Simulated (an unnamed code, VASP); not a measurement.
# HfSeS in two plane-wave programs, part 2 of 3

One calculation is typed for both programs; each brings its own data sets. How far apart do they land? The cell is taken from a series of runs on this material, whose earlier steps may have relaxed, scaled, displaced or heated it; both programs get it as it stands.

VASP 6.6.1 and the unnamed code.

So far: The starting structure; the unnamed code: zone-centre phonons, LDA, pair 1.

## (3) VASP: zone-centre phonons, LDA, pair 1

Level of this step: LDA; plane waves and PAW (Hf_pv, S, Se) (VASP).

The same cell, functional (in two slightly different forms) and mesh now go to VASP, with its own data sets.

Lines of VASP's logs that name or quote its potential files are left out.

Input file INCAR:

```
SYSTEM = HfSeS
PREC = Accurate
ENCUT = 500
EDIFF = 1E-08
NELM = 120
ISMEAR = 0
SIGMA = 0.01
LREAL = .FALSE.
ALGO = Normal
GGA = PW92
NBANDS = 17
LASPH = .TRUE.
LORBIT = 11
LWAVE = .FALSE.
LCHARG = .FALSE.
ISIF = 2
IBRION = 8
GGA_COMPAT = .FALSE.
EFERMI = MIDGAP
NELMDL = -8
KPAR = 2
```

Input file POSCAR:

```
HfSeS
1.0
    3.6190735974      0.0000000000      0.0000000000
   -1.8095367987      3.2909201570      0.0000000000
    0.0000000000      0.0000000000     30.0000000000
Hf S Se
1 1 1
Direct
    0.0007201054      0.0014402107      0.3348715241
    0.3296916834      0.6593833667      0.3794132864
    0.6695882113      0.3391764225      0.2823818562
```

Input file KPOINTS:

```
Automatic mesh
0
Gamma
12 12 1
0 0 0
```

Potentials, in the order of the species: Hf_pv, S and Se (LDA family, release 64).

Command:

```
mpirun -np 2 vasp_std
```

Numbers of over 12 decimals in the logs are rounded to 6 here.

Output:

```text
[banner, memory and clock lines left out]
running    2 mpi-ranks, on    1 nodes
 distrk:  each k-point on    1 cores,    2 groups
 distr:  one band on    1 cores,    1 groups

 POSCAR found type information on POSCAR HfS Se
 POSCAR found :  3 types and       3 ions
|                                                                             |
|               ----> ADVICE to this user running VASP <----                  |
|                                                                             |
|     You enforced a specific xc type in the INCAR file but a different       |
|     [... a line on the potential file left out ...]
|     I HOPE YOU KNOW WHAT YOU ARE DOING!                                     |
|                                                                             |

 LDA part: xc-table for (Slater(with rela. corr.)+PW92), standard interpolation
 POSCAR, INCAR and KPOINTS ok, starting setup
 FFT: planning ... GRIDC
 FFT: planning ... GRID_SOFT
 FFT: planning ... GRID
 WAVECAR not read
 entering main loop
       N       E                     dE             d eps       ncg     rms          rms(c)
DAV:   1     0.108058427049E+03    0.10806E+03   -0.89085E+03  1822   0.880E+02
DAV:   2    -0.107556408336E+02   -0.11881E+03   -0.11608E+03  1962   0.161E+02
DAV:   3    -0.251759418841E+02   -0.14420E+02   -0.14373E+02  2069   0.559E+01
DAV:   4    -0.254033232616E+02   -0.22738E+00   -0.22685E+00  2111   0.870E+00
DAV:   5    -0.254088877526E+02   -0.55645E-02   -0.55615E-02  2164   0.127E+00
DAV:   6    -0.254091092826E+02   -0.22153E-03   -0.22145E-03  2155   0.250E-01
DAV:   7    -0.254091206040E+02   -0.11321E-04   -0.11318E-04  2196   0.534E-02
DAV:   8    -0.254091211654E+02   -0.56145E-06   -0.56112E-06  2164   0.117E-02    0.496E+01
DAV:   9    -0.238613097801E+02    0.15478E+01   -0.46230E+00  1769   0.985E+00    0.363E+01
DAV:  10    -0.238207899200E+02    0.40520E-01   -0.18251E+00  1983   0.759E+00    0.912E+00
DAV:  11    -0.237266615568E+02    0.94128E-01   -0.39707E-01  1854   0.355E+00    0.247E+00
DAV:  12    -0.237257379000E+02    0.92366E-03   -0.33618E-02  2095   0.108E+00    0.424E-01
DAV:  13    -0.237257784619E+02   -0.40562E-04   -0.31627E-03  2013   0.306E-01    0.214E-01
DAV:  14    -0.237258646600E+02   -0.86198E-04   -0.23060E-04  1971   0.888E-02    0.155E-01
[...]
DAV:  24    -0.237268974342E+02   -0.34069E-05   -0.50598E-08  1736   0.709E-04    0.383E-04
DAV:  25    -0.237269010348E+02   -0.36006E-05   -0.86197E-08  1724   0.702E-04    0.693E-04
DAV:  26    -0.237269024646E+02   -0.14298E-05   -0.20784E-08  1630   0.350E-04    0.619E-04
DAV:  27    -0.237269032933E+02   -0.82866E-06   -0.11599E-08  1535   0.253E-04    0.409E-04
DAV:  28    -0.237269036102E+02   -0.31685E-06   -0.23441E-09  1737   0.182E-04    0.184E-04
DAV:  29    -0.237269037065E+02   -0.96374E-07    0.14788E-10  1575   0.763E-05    0.771E-05
DAV:  30    -0.237269037471E+02   -0.40527E-07    0.32472E-10  1494   0.424E-05    0.455E-05
DAV:  31    -0.237269037563E+02   -0.92368E-08    0.47139E-10  1426   0.207E-05
   1 F= -.23726904E+02 E0= -.23726904E+02  d E =0.000000E+00
 Linear response reoptimize wavefunctions to high precision
DAV:   1    -0.237269037588E+02   -0.25088E-08    0.49979E-10  1586   0.112E-05
DAV:   2    -0.237269037588E+02   -0.12733E-10    0.49933E-10   995   0.360E-06
 Linear response DOF=           9
 Linear response progress:
  Degree of freedom:   1/  9
       N       E                     dE             d eps       ncg     rms          rms(c)
RMM:   1    -0.217087124382E+00   -0.21709E+00    0.39659E+00  2725   0.122E+01
RMM:   2    -0.219911667842E+00   -0.28245E-02   -0.39099E-02  3887   0.128E+00    0.592E-01
RMM:   3    -0.219501994518E+00    0.40967E-03   -0.18393E-03  5243   0.205E-01    0.216E-01
RMM:   4    -0.219156783217E+00    0.34521E-03   -0.19535E-04  5349   0.719E-02    0.153E-01
RMM:   5    -0.218834306525E+00    0.32248E-03   -0.40567E-05  5416   0.382E-02    0.143E-02
[...]
N       E                     dE             d eps       ncg     rms          rms(c)
RMM:   1    -0.103574072519E+00   -0.10357E+00    0.37141E-02  3613   0.194E+00
RMM:   2    -0.103929455038E+00   -0.35538E-03   -0.33890E-03  2476   0.348E-01    0.538E-01
RMM:   3    -0.104195998187E+00   -0.26654E-03   -0.49762E-04  2441   0.116E-01    0.311E-01
RMM:   4    -0.104777778891E+00   -0.58178E-03   -0.42371E-04  2504   0.970E-02    0.280E-02
RMM:   5    -0.104597130500E+00    0.18065E-03   -0.30189E-05  2551   0.277E-02    0.141E-02
RMM:   6    -0.104568095031E+00    0.29035E-04   -0.34122E-06  2723   0.889E-03    0.643E-03
RMM:   7    -0.104603845016E+00   -0.35750E-04   -0.14341E-06  2442   0.557E-03    0.261E-03
RMM:   8    -0.104595207346E+00    0.86377E-05   -0.16260E-07  2625   0.143E-03    0.183E-03
RMM:   9    -0.104594827993E+00    0.37935E-06   -0.10668E-07  2717   0.410E-04    0.161E-03
RMM:  10    -0.104589140581E+00    0.56874E-05   -0.24846E-08  2425   0.103E-03    0.155E-03
RMM:  11    -0.104588791625E+00    0.34896E-06    0.50390E-08  2573   0.325E-04    0.294E-04
RMM:  12    -0.104588935252E+00   -0.14363E-06    0.11553E-07  2817   0.147E-04    0.164E-04
RMM:  13    -0.104589246964E+00   -0.31171E-06    0.15186E-07  2528   0.130E-04    0.387E-05
[...]
RMM:   4    -0.140102750300E+00   -0.13380E-03   -0.18939E-04  2644   0.543E-02    0.434E-02
RMM:   5    -0.140052140330E+00    0.50610E-04   -0.98961E-06  2598   0.150E-02    0.184E-02
RMM:   7    -0.140018054435E+00   -0.18009E-04   -0.88425E-07  2591   0.345E-03    0.288E-03
RMM:   8    -0.140021784660E+00   -0.37302E-05   -0.48233E-07  2634   0.163E-03    0.102E-03
RMM:   9    -0.140015872306E+00    0.59124E-05   -0.29604E-07  2520   0.849E-04    0.718E-04
RMM:  10    -0.140014335349E+00    0.15370E-05   -0.82248E-08  2616   0.897E-04    0.312E-04
RMM:  11    -0.140014622253E+00   -0.28690E-06    0.13192E-07  2570   0.263E-04    0.162E-04
RMM:  12    -0.140013772343E+00    0.84991E-06    0.23232E-07  2856   0.665E-04    0.231E-04
RMM:  13    -0.140013260877E+00    0.51147E-06    0.91578E-07  2693   0.260E-04    0.173E-04
RMM:  14    -0.140013057449E+00    0.20343E-06    0.83981E-07  2833   0.244E-04    0.454E-05
RMM:  15    -0.140012917602E+00    0.13985E-06    0.75340E-07  2851   0.195E-04    0.217E-05
[...]
RMM:  20    -0.140012902583E+00   -0.10340E-07    0.76176E-07  2765   0.138E-04    0.511E-06
RMM:  21    -0.140012903107E+00   -0.52383E-09    0.75991E-07  2445   0.134E-04    0.334E-06
RMM:  22    -0.140012902597E+00    0.50966E-09    0.76113E-07  2454   0.134E-04    0.133E-06
RMM:  23    -0.140012899428E+00    0.31691E-08    0.75336E-07  2194   0.133E-04    0.182E-07
RMM:  24    -0.140012899127E+00    0.30065E-09    0.75772E-07  2280   0.133E-04    0.758E-07
RMM:  25    -0.140012899521E+00   -0.39358E-09    0.75238E-07  2009   0.133E-04    0.666E-07
RMM:  26    -0.140012900300E+00   -0.77885E-09    0.75646E-07  1916   0.133E-04    0.183E-07
RMM:  27    -0.140012900098E+00    0.20162E-09    0.74616E-07  1765   0.133E-04    0.972E-08
 first order change of Fermi-energy  -0.11668E+01
 force on displaced ion       2 direction 3 :  -0.000   0.482  -9.046
 Linear response progress:
  Degree of freedom:   7/  9
       N       E                     dE             d eps       ncg     rms          rms(c)
RMM:   1    -0.774810224865E-01   -0.77481E-01    0.64580E-02  6223   0.140E+00
RMM:   2    -0.792004932938E-01   -0.17195E-02   -0.23441E-03  4500   0.244E-01    0.361E-01
RMM:   3    -0.793603134990E-01   -0.15982E-03   -0.39310E-04  4405   0.879E-02    0.232E-01
RMM:   4    -0.798047617689E-01   -0.44445E-03   -0.22890E-04  4332   0.756E-02    0.319E-02
RMM:   5    -0.796711196714E-01    0.13364E-03   -0.19977E-05  4255   0.222E-02    0.178E-02
RMM:   6    -0.796614039768E-01    0.97157E-05   -0.22808E-06  4760   0.657E-03    0.972E-03
RMM:   7    -0.796781407348E-01   -0.16737E-04   -0.50619E-07  4318   0.339E-03    0.349E-03
RMM:   8    -0.796750544954E-01    0.30862E-05   -0.90596E-08  4647   0.990E-04    0.229E-03
RMM:   9    -0.796748924313E-01    0.16206E-06   -0.13477E-07  4641   0.383E-04    0.668E-04
RMM:  10    -0.796740333742E-01    0.85906E-06   -0.55075E-08  4377   0.398E-04    0.167E-04
RMM:  11    -0.796739367364E-01    0.96638E-07   -0.88486E-08  4735   0.141E-04    0.521E-05
RMM:  12    -0.796739663390E-01   -0.29603E-07   -0.87631E-08  4860   0.926E-05    0.206E-05
RMM:  13    -0.796740007012E-01   -0.34362E-07   -0.10119E-07  4770   0.786E-05    0.789E-06
RMM:  14    -0.796740093401E-01   -0.86389E-08   -0.85743E-08  4540   0.719E-05    0.504E-06
 first order change of Fermi-energy  -0.72751E-03
 force on displaced ion       3 direction 1 :  -3.947  -0.006   0.001
 Linear response progress:
  Degree of freedom:   8/  9
       N       E                     dE             d eps       ncg     rms          rms(c)
RMM:   1    -0.788155378974E-01   -0.78816E-01    0.65958E-02  3630   0.139E+00
RMM:   2    -0.803667081625E-01   -0.15512E-02   -0.21672E-03  2587   0.232E-01    0.360E-01
RMM:   3    -0.805267417245E-01   -0.16003E-03   -0.37804E-04  2522   0.878E-02    0.229E-01
RMM:   4    -0.809761601226E-01   -0.44942E-03   -0.24380E-04  2507   0.765E-02    0.290E-02
RMM:   5    -0.808428037132E-01    0.13336E-03   -0.19978E-05  2483   0.221E-02    0.176E-02
RMM:   6    -0.808309467560E-01    0.11857E-04   -0.24467E-06  2748   0.685E-03    0.845E-03
RMM:   7    -0.808468256018E-01   -0.15879E-04   -0.50753E-07  2502   0.347E-03    0.356E-03
RMM:   8    -0.808444235552E-01    0.24020E-05   -0.55144E-08  2717   0.888E-04    0.269E-03
RMM:   9    -0.808436859104E-01    0.73764E-06   -0.27572E-08  2622   0.324E-04    0.115E-03
RMM:  10    -0.808425394935E-01    0.11464E-05    0.60384E-09  2505   0.457E-04    0.303E-04
RMM:  11    -0.808424414830E-01    0.98010E-07   -0.10484E-07  2634   0.132E-04    0.514E-05
RMM:  12    -0.808424530978E-01   -0.11615E-07   -0.73786E-08  2736   0.706E-05    0.474E-05
RMM:  13    -0.808425697096E-01   -0.11661E-06   -0.72237E-08  2615   0.704E-05    0.166E-05
RMM:  14    -0.808425780576E-01   -0.83480E-08   -0.31056E-08  2678   0.477E-05    0.120E-05
 first order change of Fermi-energy   0.93695E-01
 force on displaced ion       3 direction 2 :   0.000  -3.683   0.581
 Linear response progress:
  Degree of freedom:   9/  9
       N       E                     dE             d eps       ncg     rms          rms(c)
RMM:   1    -0.118992823289E+00   -0.11899E+00    0.68056E-02  3637   0.140E+00
RMM:   2    -0.118905428684E+00    0.87395E-04   -0.22153E-03  2555   0.231E-01    0.486E-01
RMM:   3    -0.118817640122E+00    0.87789E-04   -0.31508E-04  2593   0.810E-02    0.301E-01
RMM:   4    -0.118916143374E+00   -0.98503E-04   -0.14242E-04  2574   0.503E-02    0.236E-02
RMM:   5    -0.118883275375E+00    0.32868E-04   -0.56057E-06  2570   0.114E-02    0.168E-02
RMM:   6    -0.118850712420E+00    0.32563E-04   -0.30697E-06  2515   0.658E-03    0.541E-03
RMM:   7    -0.118855949693E+00   -0.52373E-05   -0.22598E-07  2569   0.195E-03    0.426E-03
RMM:   8    -0.118857005988E+00   -0.10563E-05   -0.58103E-08  2660   0.777E-04    0.271E-03
RMM:   9    -0.118855449395E+00    0.15566E-05   -0.43161E-08  2523   0.552E-04    0.870E-04
RMM:  10    -0.118855809519E+00   -0.36012E-06   -0.29601E-08  2679   0.287E-04    0.248E-04
RMM:  11    -0.118855886029E+00   -0.76510E-07   -0.22619E-08  2753   0.117E-04    0.261E-04
RMM:  12    -0.118856216933E+00   -0.33090E-06   -0.31329E-08  2801   0.299E-04    0.231E-04
RMM:  13    -0.118856201618E+00    0.15316E-07    0.14626E-09  2711   0.668E-05    0.229E-04
 first order change of Fermi-energy  -0.49150E+00
 force on displaced ion       3 direction 3 :  -0.000   0.569  -9.596
 Linear response finished
```

Parts of OUTCAR (step 3):

```text
ion  position               nearest neighbor table
   1  0.001  0.001  0.335-   2 2.52   2 2.52   2 2.54   3 2.64   3 2.64   3 2.69
   2  0.330  0.659  0.379-   1 2.52   1 2.52   1 2.54
   3  0.670  0.339  0.282-   1 2.64   1 2.64   1 2.69

  LATTYP: Found a base centered orthorhombic cell.
 ALAT       =     3.6190735974
 B/A-ratio  =     1.8186533478
 C/A-ratio  =     8.2894141809

 Subroutine GETGRP returns: Found  2 space group operations
 (whereof  2 operations were pure point group operations)

The static configuration has the point symmetry C_1h.

 Found     43 irreducible k-points:

   k-points           NKPTS =     43   k-points in BZ     NKDIM =     43   number of bands    NBANDS=     17

   dimension x,y,z NGX =    28 NGY =   28 NGZ =  224
   dimension x,y,z NGXF=    56 NGYF=   56 NGZF=  448

   ENCUT  =  500.0 eV  36.75 Ry    6.06 a.u.   6.60  6.85 54.70*2*pi/ulx,y,z

   NELECT =      22.0000    total number of electrons

 k-points in reciprocal lattice and weights: Automatic mesh
   0.00000000  0.00000000  0.00000000       0.007
   0.08333333  0.00000000  0.00000000       0.028
   0.16666667  0.00000000  0.00000000       0.028
   0.25000000  0.00000000  0.00000000       0.028
   0.33333333  0.00000000  0.00000000       0.028
   0.41666667 -0.00000000  0.00000000       0.028
   0.50000000  0.00000000  0.00000000       0.014
   0.00000000  0.08333333  0.00000000       0.014
   0.08333333  0.08333333  0.00000000       0.028
[...]
0.16666667  0.41666667  0.00000000       0.014
   0.00000000  0.50000000  0.00000000       0.007

 average (electrostatic) potential at core
       1 -47.1919       2 -95.5305       3 -67.5606

  Total       -0.5400785     -2.7758684     -0.1071605      0.0000000      0.0015259      0.0000000
  in kB       -2.4217620    -12.4472508     -0.4805176      0.0000000      0.0068424      0.0000000
  external PRESSURE =      -5.1165102 kB  Pullay stress =       0.0000000 kB

  energy-cutoff  :      500.00
  volume of cell :      357.30
      direct lattice vectors                 reciprocal lattice vectors
     3.619073597  0.000000000  0.000000000     0.276313806  0.151933191  0.000000000
    -1.809536799  3.290920157  0.000000000     0.000000000  0.303866382  0.000000000
     0.000000000  0.000000000 30.000000000     0.000000000  0.000000000  0.033333333

 POSITION                                       TOTAL-FORCE (eV/Angst)
 -----------------------------------------------------------------------------------
      0.00000      0.00474     10.04615         0.000000     -0.001483      0.019437
      0.00000      2.16998     11.38240         0.000000      0.001295     -0.042410
      1.80954      1.11620      8.47146         0.000000      0.000188      0.022973
 -----------------------------------------------------------------------------------
    total drift:                               -0.000000      0.000069     -0.000005

 Eigenvectors and eigenvalues of the dynamical matrix
 ----------------------------------------------------

   1 f  =    8.899997 THz    55.920331 2PiTHz  296.871949 cm-1    36.807414 meV
             X         Y         Z           dx          dy          dz
      0.000000  0.004740 10.046146     0.000000   -0.039506    0.368295
      0.000000  2.169978 11.382399    -0.000000    0.107975   -0.921891
      1.809537  1.116203  8.471456     0.000000   -0.009638    0.034118

   2 f  =    6.836906 THz    42.957550 2PiTHz  228.054649 cm-1    28.275160 meV
             X         Y         Z           dx          dy          dz
      0.000000  0.004740 10.046146     0.152618   -0.000000    0.000000
      0.000000  2.169978 11.382399    -0.921617   -0.000000    0.000000
      1.809537  1.116203  8.471456     0.356832    0.000000   -0.000000

   3 f  =    6.677167 THz    41.953880 2PiTHz  222.726332 cm-1    27.614533 meV
             X         Y         Z           dx          dy          dz
      0.000000  0.004740 10.046146    -0.000000    0.145508    0.058930
      0.000000  2.169978 11.382399     0.000000   -0.913461   -0.094513
      1.809537  1.116203  8.471456    -0.000000    0.362234   -0.028246

   4 f  =    6.402200 THz    40.226210 2PiTHz  213.554408 cm-1    26.477360 meV
             X         Y         Z           dx          dy          dz
      0.000000  0.004740 10.046146    -0.000000   -0.056045    0.491196
      0.000000  2.169978 11.382399     0.000000    0.051609    0.172727
      1.809537  1.116203  8.471456     0.000000    0.051629   -0.848776

   5 f  =    3.233665 THz    20.317719 2PiTHz  107.863465 cm-1    13.373359 meV
             X         Y         Z           dx          dy          dz
      0.000000  0.004740 10.046146     0.600677    0.000000    0.000000
      0.000000  2.169978 11.382399    -0.200213   -0.000000   -0.000000
      1.809537  1.116203  8.471456    -0.774017   -0.000000   -0.000000

   6 f  =    3.026464 THz    19.015836 2PiTHz  100.951983 cm-1    12.516445 meV
             X         Y         Z           dx          dy          dz
      0.000000  0.004740 10.046146     0.000000   -0.597862   -0.055875
      0.000000  2.169978 11.382399    -0.000000    0.202147    0.021538
      1.809537  1.116203  8.471456    -0.000000    0.770142    0.070662

   7 f/i=    0.001644 THz     0.010330 2PiTHz    0.054839 cm-1     0.006799 meV
             X         Y         Z           dx          dy          dz
      0.000000  0.004740 10.046146     0.000000    0.211392    0.756220
      0.000000  2.169978 11.382399     0.000000    0.089402    0.320666
      1.809537  1.116203  8.471456     0.000000    0.140391    0.502907

   8 f/i=    0.004233 THz     0.026598 2PiTHz    0.141203 cm-1     0.017507 meV
             X         Y         Z           dx          dy          dz
      0.000000  0.004740 10.046146    -0.000000   -0.756307    0.211237
      0.000000  2.169978 11.382399    -0.000000   -0.320017    0.089774
      1.809537  1.116203  8.471456    -0.000000   -0.503190    0.140388

   9 f/i=    0.004447 THz     0.027943 2PiTHz    0.148345 cm-1     0.018392 meV
             X         Y         Z           dx          dy          dz
      0.000000  0.004740 10.046146     0.784790   -0.000000    0.000000
      0.000000  2.169978 11.382399     0.332469   -0.000000    0.000000
      1.809537  1.116203  8.471456     0.523038   -0.000000    0.000000

 ELASTIC MODULI CONTR FROM IONIC RELAXATION (kBar)
 Direction    XX          YY          ZZ          XY          YZ          ZX
 --------------------------------------------------------------------------------
 XX         -94.4369    -67.2774   -129.0822      0.0000     51.1879     -0.0000
 YY         -67.2774    -85.2111   -126.4806      0.0000    -27.6599     -0.0000
 ZZ        -129.0822   -126.4806   -212.2947      0.0000      9.2411     -0.0000
 XY           0.0000      0.0000      0.0000    -22.0200     -0.0000     52.6305
 YZ          51.1879    -27.6599      9.2411     -0.0000   -142.5342      0.0000
 ZX          -0.0000     -0.0000     -0.0000     52.6305      0.0000   -129.0672
 --------------------------------------------------------------------------------
```

Harder data sets than Hf_pv exist (the GW ones), and pressures, volumes and forces can shift noticeably with them.

## (4) Side by side

Known differences besides the potentials themselves: fixed occupations in the unnamed code, narrow Gaussian smearing in VASP; the unnamed code cuts the interaction across the vacuum, VASP repeats the sheet without a dipole correction; the data sets hold 48 valence electrons in the unnamed code (on its PAW soft_1 files) and 22 in VASP; the cutoff is 420 eV in the unnamed code and 500 eV in VASP; VASP's log shows a relativistic correction to its local exchange, the unnamed code's none. Total energies have different zeros and are not compared.

The two programs side by side:

```
             quantity  unnamed  VASP  difference
optical mode 1 (cm⁻¹)   101.8  101.0     +0.87 %
optical mode 2 (cm⁻¹)   108.6  107.9     +0.66 %
optical mode 3 (cm⁻¹)   213.5  213.6     -0.02 %
optical mode 4 (cm⁻¹)   223.3  222.7     +0.26 %
optical mode 5 (cm⁻¹)   228.5  228.1     +0.19 %
optical mode 6 (cm⁻¹)   296.8  296.9     -0.04 %
```

Modes are paired by rising frequency, not by their patterns, so a pair may set unlike modes beside each other; they are those without the splitting of longitudinal modes. Where the cell holds vacuum, a pressure given here is an average over it and none of the material.

(Continued in part 3 of 3.)

[Lines on the potential files, build, host, timing and source positions are cut from VASP's logs without a mark.]

[Logs are printed without paths, hosts, clocks, repeated set-up lines and the standing remarks that a program may print on its own settings, such as how far it seeks lower states.]

[Hosts, paths, dates, database ids (printed as entryN), source tags and the programs' standing remarks are cut or masked in the printed files.]

[VASP runs that did not converge can be left out without a line of their own.]
